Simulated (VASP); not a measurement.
# ZrTiN2 (Imma) in VASP: notebook, part 2 of 2

VASP 6.6.1.

### Step 3. Relaxation of cell and atoms, PBEsol

This run uses another cell than the first one, of 11.44 Å³/atom.

File INCAR:

```
  ALGO = Normal
  EDIFF = 1E-7
  EDIFFG = -0.05
  ENCUT = 600
  GGA = PS
  IBRION = 2
  ISIF = 3
  ISMEAR = 0
  LASPH = T
  LCHARG = F
  LREAL = Auto
  LWAVE = F
  NELM = 100
  NSW = 100
  PREC = Accurate
  SIGMA = 0.1
```

File KPOINTS:

```
k-points
0
Gamma
  4 4 4
```

File POSCAR:

```
ZrTiN2
1.0
   -4.5062743900      4.5062743900      0.0000000000
   -4.5062743900      0.0000000000      4.5062743900
    0.0000000000      4.5062743900      4.5062743900
Ti Zr N
4 4 8
Direct
    0.7500000000      0.7500000000      0.7500000000
    0.2500000000      0.7500000000      0.7500000000
    0.7500000000      0.2500000000      0.7500000000
    0.2500000000      0.7500000000      0.2500000000
    0.7500000000      0.7500000000      0.2500000000
    0.2500000000      0.2500000000      0.7500000000
    0.7500000000      0.2500000000      0.2500000000
    0.2500000000      0.2500000000      0.2500000000
    0.0000000000      0.0000000000      0.0000000000
    0.5000000000      0.0000000000      0.0000000000
    0.0000000000      0.5000000000      0.0000000000
    0.0000000000      0.0000000000      0.5000000000
    0.5000000000      0.5000000000      0.0000000000
    0.5000000000      0.0000000000      0.5000000000
    0.0000000000      0.5000000000      0.5000000000
    0.5000000000      0.5000000000      0.5000000000
```

Potentials or basis: VASP PAW PBE potentials, release 64 (Ti_sv, Zr_sv, N).

Command:

```console
> cat potpaw_PBE.64/Ti_sv/POTCAR potpaw_PBE.64/Zr_sv/POTCAR potpaw_PBE.64/N/POTCAR > POTCAR
> mpirun -np 1 vasp_std > vasp.out
```

OUTCAR:

```text
EDIFF = 1E-7
   EDIFFG = -0.05
   ENCUT = 600
   GGA = PS
   IBRION = 2
   ISIF = 3
   ISMEAR = 0
   LASPH = T
   LREAL = Auto
   NELM = 100
   NSW = 100
   PREC = Accurate

 ion  position               nearest neighbor table
   1  0.750  0.750  0.750-  10 2.25  11 2.25  12 2.25  13 2.25  14 2.25  15 2.25   5 3.19   5 3.19
                             7 3.19   6 3.19   7 3.19   6 3.19
   2  0.250  0.750  0.750-   9 2.25  11 2.25  12 2.25  13 2.25  14 2.25  16 2.25   6 3.19   5 3.19
                             8 3.19   6 3.19   8 3.19   5 3.19
   3  0.750  0.250  0.750-   9 2.25  10 2.25  12 2.25  13 2.25  15 2.25  16 2.25   6 3.19   7 3.19
                             5 3.19   7 3.19   8 3.19   5 3.19   6 3.19   8 3.19
   4  0.250  0.750  0.250-   9 2.25  10 2.25  12 2.25  13 2.25  15 2.25  16 2.25   5 3.19   8 3.19
                             6 3.19   6 3.19   7 3.19   8 3.19   5 3.19   7 3.19
   5  0.750  0.750  0.250-   9 2.25  10 2.25  11 2.25  14 2.25  15 2.25  16 2.25   1 3.19   4 3.19
                             7 3.19   1 3.19   2 3.19   3 3.19   3 3.19   7 3.19   8 3.19   2 3.19
   6  0.250  0.250  0.750-   9 2.25  10 2.25  11 2.25  14 2.25  15 2.25  16 2.25   2 3.19   3 3.19
                             8 3.19   4 3.19   7 3.19   8 3.19   1 3.19   2 3.19   4 3.19   1 3.19
   7  0.750  0.250  0.250-   9 2.25  11 2.25  12 2.25  13 2.25  14 2.25  16 2.25   3 3.19   5 3.19
                             8 3.19   1 3.19   3 3.19   6 3.19   1 3.19   4 3.19   5 3.19   4 3.19
   8  0.250  0.250  0.250-  10 2.25  11 2.25  12 2.25  13 2.25  14 2.25  15 2.25   4 3.19   6 3.19
                             7 3.19   2 3.19   3 3.19   6 3.19   2 3.19   4 3.19   5 3.19   3 3.19
   9  0.000  0.000  0.000-   2 2.25   3 2.25   4 2.25   5 2.25   6 2.25   7 2.25
  10  0.500  0.000  0.000-   1 2.25   3 2.25   4 2.25   5 2.25   6 2.25   8 2.25
  11  0.000  0.500  0.000-   1 2.25   2 2.25   5 2.25   6 2.25   7 2.25   8 2.25
[... 463 lines left out ...]

 number of electron     136.0000008 magnetization

 Free energy of the ion-electron system (eV)
  ---------------------------------------------------
  ext. energy  EPLUGINS =         0.00000000
  ---------------------------------------------------
  free energy    TOTEN  =      -168.19800150 eV

  energy without entropy =     -168.12617870  energy(sigma->0) =     -168.16209010

 E-fermi :  11.7191     XC(G=0): -13.0034

 val. band max:       11.7114138933   @ k =   0.0000  -0.2500   0.2500
 cond. band min:      11.7206794807   @ k =  -0.2500   0.2500   0.0000
 fundamental gap:      0.0092655875
 Fermi energy:        11.7190530517

 k-point     1 :       0.0000    0.0000    0.0000
  band No.  band energies     occupation
      1     -45.8283      2.00000
      2     -45.8134      2.00000
      3     -45.7820      2.00000
      4     -45.7749      2.00000
      5     -37.4341      2.00000
      6     -37.3351      2.00000
[... 1483 lines left out ...]
     79      13.6880      0.00000
     80      13.6897      0.00000
 [bands above 80 left out]

------------------------ aborting loop because EDIFF is reached ----------------------------------------

  FORCE on cell =-STRESS in cart. coord.  units (eV):
  Direction    XX          YY          ZZ          XY          YZ          ZX
  --------------------------------------------------------------------------------------
  -------------------------------------------------------------------------------------
  Total        0.6414237      0.6414237      0.5326899      0.2965296     -0.0000000     -0.0000000
  in kB        6.0488438      6.0488438      5.0234471      2.7963748     -0.0000000     -0.0000000
  external PRESSURE =       5.7070449 kB  Pullay stress =       0.0000000 kB
[... 31 lines left out ...]
  FREE ENERGIE OF THE ION-ELECTRON SYSTEM (eV)
  ---------------------------------------------------
  free  energy   TOTEN  =      -168.1980014982 eV

  energy  without entropy=     -168.1261786993  energy(sigma->0) =     -168.16209010

 reached required accuracy - stopping structural energy minimisation
```

It took 57 min on 1 thread of AMD EPYC 9R45 (Zen 5), shared host; peak memory 0.52 GiB.

Results:

| Property | Result |
| --- | --- |
| Free energy | -168.1980 eV |
| Relaxed volume | 10.62 Å³/atom |
| Relaxed cell | a = 6.230 Å, b = 6.218 Å, c = 6.218 Å, α = 59.77°, β = 59.94°, γ = 59.94° |
| Space group after relaxing (to 0.1 Å) | Imma (No. 74) |
| Energy gained by relaxing | 53.1 meV/atom |
| Ionic steps | 6 |
| Pressure after relaxing | 0.6 GPa |
| Largest force after relaxing | 0.029 eV/Å |
| Band gap on the k mesh | zero (bands 68 and 69 overlap by 1.32 eV) |

Forces in eV/Å, atoms in the order of the input:
```
Ti   0.000  0.000  0.000
Ti   0.000  0.000  0.000
Ti   0.000  0.000  0.000
Ti   0.000  0.000  0.000
Zr   0.000  0.000  0.000
Zr   0.000  0.000  0.000
Zr   0.000  0.000  0.000
Zr   0.000  0.000  0.000
N    0.000  0.000 -0.021
N    0.000  0.000 -0.021
N   -0.020 -0.020  0.000
N   -0.021 -0.021  0.000
N    0.021  0.021  0.000
N    0.020  0.020  0.000
N    0.000  0.000  0.021
N    0.000  0.000  0.021
```

Stress tensor (GPa, compression positive):
```
0.60 0.28 0.00
0.28 0.60 0.00
0.00 0.00 0.50
```

The path:
```
step  energy change (eV)  largest force (eV/Å)  pressure (GPa)  volume (Å³)
   1              0.0000                0.7208          -15.90       183.01
   2              0.7894                1.0366           34.03       154.56
   3             -0.6929                0.8740            0.43       170.72
   4             -0.6935                0.8772            0.93       170.40
   5             -0.8293                0.3204            0.61       170.08
   6             -0.8492                0.0292            0.57       169.90
```

Final structure:
```xyz
16
Lattice="-4.4056 4.4056 0.0000 -4.3936 0.0120 4.4006 -0.0120 4.3936 4.4006" Properties=species:S:1:pos:R:3 pbc="T T T"
Ti   -6.6084    6.6084    6.6009
Ti   -4.4056    4.4056    6.6009
Ti   -4.4116    6.6024    4.4006
Ti   -4.3996    2.2088    4.4006
Zr   -6.6024    4.4116    4.4006
Zr   -2.2088    4.3996    4.4006
Zr   -4.4056    4.4056    2.2003
Zr   -2.2028    2.2028    2.2003
N    -4.4056    4.4056    8.7493
N    -6.6084    6.6084    8.7493
N    -2.2596    4.3487    6.6009
N    -8.7524    6.6672    6.6009
N    -4.4644    6.5496    6.6009
N    -6.5515    4.4624    6.6009
N    -6.6084    6.6084    4.4525
N    -4.4056    4.4056    4.4525
```

Caveat: the PAW data sets were made with another functional, which shifts forces and pressure a little; the relaxation stopped at a loose force limit of 0.05 eV/Å, so its end isn't a converged minimum.
